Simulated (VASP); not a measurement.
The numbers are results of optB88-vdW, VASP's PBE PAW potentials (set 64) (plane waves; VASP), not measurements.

Input for VASP

File KPOINTS:
```
k-points along high-symmetry lines
15
Line-mode
Reciprocal
  0.000000   0.000000   0.000000 ! GAMMA
  0.500000   0.000000   0.500000 ! X

  0.500000   0.000000   0.500000 ! X
  0.625000   0.250000   0.625000 ! U

  0.375000   0.375000   0.750000 ! K
  0.000000   0.000000   0.000000 ! GAMMA

  0.000000   0.000000   0.000000 ! GAMMA
  0.500000   0.500000   0.500000 ! L

  0.500000   0.500000   0.500000 ! L
  0.500000   0.250000   0.750000 ! W

  0.500000   0.250000   0.750000 ! W
  0.500000   0.000000   0.500000 ! X
```

POSCAR:
```
ZrC
3.3333410
  0.0000000000   0.7071067488   0.7071067488
  0.7071067488   0.0000000000   0.7071067488
  0.7071067488   0.7071067488   0.0000000000
Zr C
1 1
Direct
  0.0000000000   0.0000000000   0.0000000000
  0.5000000000   0.5000000000   0.5000000000
```

**INCAR**
```
! general
SYSTEM   = ZrC
PREC     = Accurate
ENCUT    = 520
LREAL    = F
LASPH    = T
ICHARG   = 11

! electronic loop
EDIFF    = 1E-7
NELM     = 100
ALGO     = Normal
LMAXMIX  = 4

! smearing
ISMEAR   = 0
SIGMA    = 0.05

! functional
GGA      = BO
LUSE_VDW = T
AGGAC    = 0.0
PARAM1   = 0.1833333333
PARAM2   = 0.22

! output
LWAVE    = F
LCHARG   = F
LORBIT   = 11
```

POTCAR, in this order: Zr_sv C (PBE.64 set). Program: vasp_std. Read from the step before: CHGCAR.

The run wrote:

OUTCAR:
```
 ion  position               nearest neighbor table
   1  0.000  0.000  0.000-   2 2.36   2 2.36   2 2.36   2 2.36   2 2.36   2 2.36
   2  0.500  0.500  0.500-   1 2.36   1 2.36   1 2.36   1 2.36   1 2.36   1 2.36
  LATTYP: Found a face centered cubic cell.
 ALAT       =     4.7140558346
 Subroutine PRICEL returns:
 Original cell was already a primitive cell.
 Subroutine GETGRP returns: Found 48 space group operations
The static configuration has the point symmetry O_h .
The dynamic configuration has the point symmetry O_h .
 Subroutine INISYM returns: Found 48 space group operations
   k-points           NKPTS =     90   k-points in BZ     NKDIM =     90   number of bands    NBANDS=     12
   number of dos      NEDOS =    301   number of ions     NIONS =      2
   total plane-waves  NPLWV =  21952
   dimension x,y,z NGX =    28 NGY =   28 NGZ =   28
   dimension x,y,z NGXF=    56 NGYF=   56 NGZF=   56
   ions per type =               1   1
   PREC   = accura    normal or accurate (medium, high low for compatibility)
   ISTART =      0    job   : 0-new  1-cont  2-samecut
   ICHARG =     11    charge: 1-file 2-atom 10-const
   ISPIN  =      1    spin polarized calculation?
   LNONCOLLINEAR =      F non collinear calculations
   LSORBIT =      F    spin-orbit coupling
   INIWAV =      1    electr: 0-lowe 1-rand  2-diag
   ENCUT  =  520.0 eV  38.22 Ry    6.18 a.u.   6.20  6.20  6.20*2*pi/ulx,y,z
   NELM   =    100;   NELMIN=  2; NELMDL= -5     # of ELM steps
   EDIFF  = 0.1E-06   stopping-criterion for ELM
   LREAL  =      F    real-space projection
   NLSPLINE    = F    spline interpolate recip. space projectors
   LMAXMIX     =    4 max onsite mixed and CHGCAR
   VOSKOWN=      0    Vosko Wilk Nusair interpolation
   EDIFFG = 0.1E-05   stopping-criterion for IOM
   NSW    =      0    number of steps for IOM
   NBLOCK =      1;   KBLOCK =      1    inner block; outer block
   IBRION =     -1    ionic relax: 0-MD 1-quasi-New 2-CG
   NFREE  =      0    steps in history (QN), initial steepest desc. (CG)
   ISIF   =      2    stress and relaxation
   ISYM   =      2    0-nonsym 1-usesym 2-fastsym
   TEIN   =    0.0    initial temperature
   TEBEG  =    0.0;   TEEND  =   0.0 temperature during run
   SMASS  =  -3.00    Nose mass-parameter (am)
   PSTRESS=    0.0 pullay stress
   NELECT =      16.0000    total number of electrons
   EFERMI =   0.00;   METHOD = LEGACY
   ISMEAR =     0;   SIGMA  =   0.05  broadening in eV -4-tet -1-fermi 0-gaus
   IALGO  =     38    algorithm
   LDIAG  =      T    sub-space diagonalisation (order eigenvalues)
   IMIX   =      4    mixing-type and parameters
     AMIX     =   0.40;   BMIX     =  1.00
     AMIX_MAG =   1.60;   BMIX_MAG =  1.00
     AMIN     =   0.10
   GGA     = BO    functional components
   VOSKOWN =     0    Vosko Wilk Nusair interpolation
   LHFCALC =     F    Hartree Fock is set to
   LHFONE  =     F    Hartree Fock one center treatment
   AEXX    =    0.0000 exact exchange contribution
   LUSE_VDW   =     T    switch on vdW DFT
   IVDW    =     0    specifies the selected vdW correction
   LEPSILON=     F    determine dielectric tensor
   LRPA    =     F    only Hartree local field effects (RPA)
  energy-cutoff  :      520.00
  volume of cell :       26.19
      direct lattice vectors                 reciprocal lattice vectors
     0.000000000  2.357027917  2.357027917    -0.212131556  0.212131556  0.212131556
     2.357027917  0.000000000  2.357027917     0.212131556 -0.212131556  0.212131556
     2.357027917  2.357027917  0.000000000     0.212131556  0.212131556 -0.212131556
 k-point     1 :   0.0000 0.0000 0.0000  plane waves:     725
 k-point     2 :   0.0357 0.0000 0.0357  plane waves:     717
 k-point     3 :   0.0714 0.0000 0.0714  plane waves:     709
 k-point     4 :   0.1071 0.0000 0.1071  plane waves:     697
 k-point     5 :   0.1429 0.0000 0.1429  plane waves:     697
 k-point     6 :   0.1786 0.0000 0.1786  plane waves:     697
 k-point     7 :   0.2143 0.0000 0.2143  plane waves:     697
 k-point     8 :   0.2500 0.0000 0.2500  plane waves:     713
 k-point     9 :   0.2857 0.0000 0.2857  plane waves:     709
...
```

File OSZICAR:
```
       N       E                     dE             d eps       ncg     rms          rms(c)
DAV:   1     0.117367713922E+03    0.11737E+03   -0.91795E+03  2160   0.135E+03
DAV:   2    -0.742653559216E+01   -0.12479E+03   -0.11904E+03  2560   0.337E+02
DAV:   3    -0.127478990145E+02   -0.53214E+01   -0.51306E+01  3296   0.605E+01
DAV:   4    -0.129112053714E+02   -0.16331E+00   -0.16305E+00  2668   0.982E+00
DAV:   5    -0.129155272899E+02   -0.43219E-02   -0.43215E-02  3188   0.130E+00
DAV:   6    -0.129155837188E+02   -0.56429E-04   -0.56429E-04  2728   0.141E-01
DAV:   7    -0.129155843197E+02   -0.60091E-06   -0.60167E-06  3112   0.129E-02
DAV:   8    -0.129155843284E+02   -0.87489E-08   -0.69728E-08  1872   0.138E-03
   1 F= -.12915584E+02 E0= -.12914667E+02  d E =-.183472E-02
```

**OUTCAR**
```
 val. band max:        9.7161099142   @ k =   0.0714   0.0714   0.0714

 cond. band min:       9.7403611490   @ k =   0.0714   0.0000   0.0714



 k-point     1 :       0.0000    0.0000    0.0000
  band No.  band energies     occupation
      1     -38.8097      2.00000
      2     -16.5222      2.00000
      3     -16.5222      2.00000
      4     -16.5222      2.00000
      5      -1.7643      2.00000
      6      10.3536      0.00000
      7      10.3536      0.00000
      8      10.3536      0.00000
      9      10.5264      0.00000
     10      10.5264      0.00000
     11      10.5264      0.00000
     12      12.2165      0.00000

 k-point     2 :       0.0357    0.0000    0.0357
  band No.  band energies     occupation
      1     -38.8081      2.00000
      2     -16.5325      2.00000
      3     -16.5256      2.00000
      4     -16.5256      2.00000
      5      -1.7265      2.00000
      6       9.9374      0.00000
      7      10.0535      0.00000
      8      10.0535      0.00000
      9      10.4734      0.00000
     10      10.8819      0.00000
     11      10.8819      0.00000
     12      12.2331      0.00000

 k-point     3 :       0.0714    0.0000    0.0714
  band No.  band energies     occupation
      1     -38.8034      2.00000
      2     -16.5626      2.00000
      3     -16.5357      2.00000
      4     -16.5357      2.00000
      5      -1.6164      2.00000
      6       9.1589      2.00000
      7       9.7404      0.86374
      8       9.7404      0.86373
      9      10.3224      0.00000
     10      11.3587      0.00000
     11      11.3587      0.00000
     12      12.2825      0.00000

 k-point     4 :       0.1071    0.0000    0.1071
  band No.  band energies     occupation
      1     -38.7959      2.00000
      2     -16.6102      2.00000
      3     -16.5520      2.00000
      4     -16.5520      2.00000
      5      -1.4439      2.00000
      6       8.3538      2.00000
      7       9.4864      2.00000
...
```

The density is held fixed in this step, so its total energy and stress have no physical meaning. The occupations come from the k-points of the path alone, and the band maximum and minimum printed above don't mark a gap: ZrC is a metal here.

The compound is ZrC in the rock salt structure. It was relaxed first.
